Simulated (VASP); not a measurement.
Input:

```
ReSe2
1.0
    3.40969     0.00000     0.00000
   -1.70484     2.95287     0.00000
    0.00000     0.00000    18.60263
Re Se
1 2
Direct
  0.66667   0.33333   0.50000
  0.33333   0.66667   0.41715
  0.33333   0.66667   0.58285
```

These are PBEsol GGA, VASP's PBE PAW potentials (set 64) (plane waves; VASP 6.6.1) values and carry that method's errors. Run with 400 eV cut-off, 12×12×1 Γ-centred mesh, tetrahedra with Blöchl corrections, potentials Re Se.

The cell holds a wide vacuum, so values per volume refer to the whole cell. The cores are frozen, which limits the accuracy of field gradients.

Q: Give the principal components of the electric field gradient (V/Å²) and the asymmetry η at each nucleus.

A: 
```csv
atom,Vxx,Vyy,Vzz,η
Re1,109.3,109.3,-218.7,0.00
Se2,62.7,62.7,-125.3,0.00
Se3,62.7,62.7,-125.3,0.00
```

The cell is a hypothetical single sheet of the 2H-MoS2 type, run without spin polarisation. Real ReSe2 has a distorted 1T structure with Re–Re bonding, so these field gradients aren't those of the known material.
